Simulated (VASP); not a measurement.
VASP runs on Ti$_{2}$Ag (space group I4/mmm) share one base input (PBEsol GGA, plane waves, VASP's PBE PAW potentials (set 64)) and change the settings named in each case.

KPOINTS:
```
Automatic mesh
0
Gamma
11 11 11
0 0 0
```

### POSCAR
```
Ti2Ag
1
   -1.5031490000     1.5031490000     6.0343380000
    1.5031490000    -1.5031490000     6.0343380000
    1.5031490000     1.5031490000    -6.0343380000
Ti Ag
2 1
Direct
  0.3284900000   0.3284900000   0.0000000000
  0.6715100000   0.6715100000   0.0000000000
  0.0000000000   0.0000000000   0.0000000000
```

**INCAR**
```
! general
SYSTEM  = Ti2Ag
PREC    = Accurate
ENCUT   = 300
LREAL   = .FALSE.
LASPH   = .TRUE.

! electronic loop
EDIFF   = 1E-6
NELM    = 100
ALGO    = Normal
LMAXMIX = 4

! smearing
ISMEAR  = 0
SIGMA   = 0.272

! functional
GGA     = PS

! ions
ISIF    = 2

! output
LWAVE   = .FALSE.
LCHARG  = .FALSE.
```

POTCAR, in this order: Ti_sv Ag (PBE.64 set). Program: vasp_std.

```csv
change,E(σ→0) (eV/atom),pressure (GPa),largest force (eV/Å),−TS (eV)
base run,-6.6873,-9.54,0.079,-0.0847
"GGA removed, POTCAR Ti_sv Ag (LDA.64 set)",-6.9455,?,?,?
"GGA_COMPAT = .FALSE., LNONCOLLINEAR = .TRUE., LSORBIT = .TRUE., MAGMOM = 0.0 0.0 0.0 0.0 0.0 0.0 0.0 0.0 0.0, program vasp_ncl",-6.7010,?,?,-0.0847
KPOINTS 1×1×1 Γ-centred mesh,-8.9396,-10.79,0.820,-0.2434
```

**Question.** Complete the blanks.

**Answer.** 
- GGA removed, POTCAR Ti_sv Ag (LDA.64 set), pressure (GPa): -13.13
- GGA removed, POTCAR Ti_sv Ag (LDA.64 set), largest force (eV/Å): 0.107
- GGA removed, POTCAR Ti_sv Ag (LDA.64 set), −TS (eV): -0.0879
- GGA_COMPAT = .FALSE., LNONCOLLINEAR = .TRUE., LSORBIT = .TRUE., MAGMOM = 0.0 0.0 0.0 0.0 0.0 0.0 0.0 0.0 0.0, program vasp_ncl, pressure (GPa): -9.58
- GGA_COMPAT = .FALSE., LNONCOLLINEAR = .TRUE., LSORBIT = .TRUE., MAGMOM = 0.0 0.0 0.0 0.0 0.0 0.0 0.0 0.0 0.0, program vasp_ncl, largest force (eV/Å): 0.072

Energies of different potentials or functionals have different zeros.  At 300 eV the pressure can carry a Pulay error.

Left out are runs that ran out of time, are held back, or changed the cell or the kind of run, fixed moments of cells without a moment, rows past the twelfth, gaps on odd meshes, pressures of charged cells and columns that move by less than the noise.

The structure comes from a computed database's Ti2Ag entry (I4/mmm); how it stands against other phases isn't given here. The cell was not relaxed at this level, forces remain on its atoms, its lattice was scaled by up to 2.5 %.
